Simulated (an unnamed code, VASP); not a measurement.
One calculation of MoSeS, two programs

```xyz
3
Lattice="3.1462 0.0000 0.0000 -1.5731 2.7247 0.0000 0.0000 0.0000 24.5200" Properties=species:S:1:pos:R:3 pbc="T T T"
S     1.5731    0.9082   13.8901
Mo    0.0000    1.8165   15.4282
Se    1.5731    0.9082   17.1434
```

Alike in both runs: task single point; functional PBEsol; dispersion D3(BJ); k mesh 12 × 12 × 1; occupations gaussian, width 0.04 eV; no spin polarisation.

|  | VASP | unnamed code |
| --- | --- | --- |
| version | VASP 6.6.1 | unnamed code |
| potentials or method | VASP PAW PBE potentials, release 64 (S, Mo_sv, Se) | scalar-relativistic, plane waves, PAW |
| plane-wave cutoff (eV) | 520 | 420 |
| valence electrons in the cell | 26 | 36 |

|  | VASP | unnamed code | unnamed code less VASP |
| --- | --- | --- | --- |
| gap on the k mesh at the Fermi level (eV) | 1.68 | 1.67 | -0.003 |
| least direct gap on the mesh (eV) | 1.91 | 1.91 | -0.003 |
| rms of the force components (eV/Å) | 0.030 | 0.027 | -0.0035 |

Atom by atom the forces differ by 0.022 eV/Å (rms over components). The two sets of potentials don't hold the same shells in valence.

Caveats: the PAW data sets were made with another functional, which shifts forces and pressure a little (VASP).

Run times:

|  | VASP | unnamed code |
| --- | --- | --- |
| wall time | not given | 6 s |
| run on | 1 core | 2 threads |
| processor | AMD EPYC 9R45 (Zen 5) | Intel Xeon Platinum 8488C (Sapphire Rapids) |
| launch command | `mpirun -np 1 vasp_std > vasp.out` | `dft run input.yaml --threads 2 --pin off --max-ram 5120MiB --backend cpu --events-out ev --progress --plain --runs-dir out` |

Each run was timed once on a host shared with other jobs, which can slow it. A run may also have computed things that aren't shown. The unnamed code was a development build. These times show the scale of the cost.
